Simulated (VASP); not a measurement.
The cell holds one CoGa (CsCl type) (110) slab, with vacuum along c, ions free to move until forces fall under 0.03 eV/Å, no reconstruction beyond this cell, dipole correction on.

Data:

```
CELL_PARAMETERS angstrom
      2.88211     0.00000     0.00000
      0.00000     4.07592     0.00000
      0.00000     0.00000    29.27673
ATOMIC_POSITIONS crystal
  Ga 0.50000 0.00000 0.28442
  Ga 0.50000 0.50000 0.36085
  Ga 0.50000 0.00000 0.43011
  Ga 0.50000 0.50000 0.50000
  Ga 0.50000 0.00000 0.56989
  Ga 0.50000 0.50000 0.63915
  Ga 0.50000 0.00000 0.71558
  Co 0.00000 0.50000 0.29529
  Co 0.00000 0.00000 0.36232
  Co 0.00000 0.50000 0.43126
  Co 0.00000 0.00000 0.50000
  Co 0.00000 0.50000 0.56874
  Co 0.00000 0.00000 0.63768
  Co 0.00000 0.50000 0.70471
```

The numbers are results of PBE GGA, VASP's PBE PAW potentials (set 64) (plane waves; VASP 6.6.1), not measurements. Numerical set-up: 400 eV cut-off, 10×7×1 Γ-centred mesh, first-order Methfessel-Paxton smearing of 0.10 eV, potentials Ga_d Co.

Slab and bulk use different k-meshes, so the surface energy is good to a few per cent at best.

**Question.** Predict its surface energy, work function, band gap (on the k-mesh).

**Answer.** 
```yaml
surface_energy: 1.36 J/m^2
work_function: 4.86 eV
band gap (on the k-mesh): none (metal, semimetal or under 0.01 eV)
```

The cell is a thin slab with vacuum, built from CoGa (CsCl type): (110) face. The run is not spin-polarised, so no magnetic state was tried.
